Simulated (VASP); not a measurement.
Here is the system:

```
FeNi3
1.0
    3.48418     0.00000     0.00000
    0.00000     3.48418     0.00000
    0.00000     0.00000     3.48418
Fe Ni
1 3
Direct
  0.00000   0.00000   0.00000
  0.00000   0.50000   0.50000
  0.50000   0.00000   0.50000
  0.50000   0.50000   0.00000
```
Starting moments (μB, in the order of the record's atoms Fe Ni Ni Ni): 2.8 0.6 0.6 0.6.

All values below come from PBEsol GGA, VASP's PBE PAW potentials (set 64) (plane waves; VASP). Numerical set-up: 480 eV cut-off, 12×12×12 Γ-centred mesh, first-order Methfessel-Paxton smearing of 0.10 eV, potentials Fe Ni.

Each row applies one change to this cell, which was relaxed at other settings and keeps the small stress of the first row; at a fixed cut-off the stress holds a Pulay part, so it need not integrate to ΔE exactly. Stress is in GPa, positive when the cell is compressed.

| change | ΔE (meV/atom) | σxx | σyy | σzz | largest shear component, with its sign (GPa) | largest force (eV/Å) | moment (μB) |
|---|---|---|---|---|---|---|---|
| none | 0.0 | 0.79 | 0.79 | 0.79 | 0.00 | 0.000 | 4.75 |
| uniaxial strain of +0.5 % along z | 0.0 | -0.13 | -0.13 | -0.80 | 0.00 | 0.000 | 4.75 |
| uniaxial strain of -1.0 % along z | 1.6 | 2.68 | 2.68 | 3.99 | 0.00 | 0.000 | 4.74 |
| uniaxial strain of +1.5 % along z | 1.5 | -1.79 | -1.79 | -3.87 | 0.00 | 0.000 | 4.76 |
| uniaxial strain of -1.5 % along z | 3.2 | 3.69 | 3.69 | 5.69 | 0.00 | 0.000 | 4.73 |
| uniaxial strain of +2.0 % along z | 3.0 | -2.58 | -2.58 | -5.37 | 0.00 | 0.000 | 4.76 |
| uniaxial strain of -2.0 % along z | 5.4 | 4.73 | 4.73 | 7.44 | 0.00 | 0.000 | 4.73 |
| uniaxial strain of +2.5 % along z | 5.0 | -3.35 | -3.35 | -6.82 | 0.00 | 0.000 | 4.76 |
| uniaxial strain of -2.5 % along z | 8.1 | 5.81 | 5.81 | 9.21 | 0.00 | 0.000 | 4.72 |
| uniaxial strain of +3.0 % along z | 7.4 | -4.08 | -4.08 | -8.22 | 0.00 | 0.000 | 4.76 |
| uniaxial strain of -3.0 % along z | 11.4 | 6.95 | 6.95 | 11.05 | 0.00 | 0.000 | 4.71 |

Failed runs are left out, and for metals the shear rows, which the mesh's noise covers.

The compound is Ni3Fe in the L1_2 structure. The spin order is the one that the start imposed; others were not tried in this run.
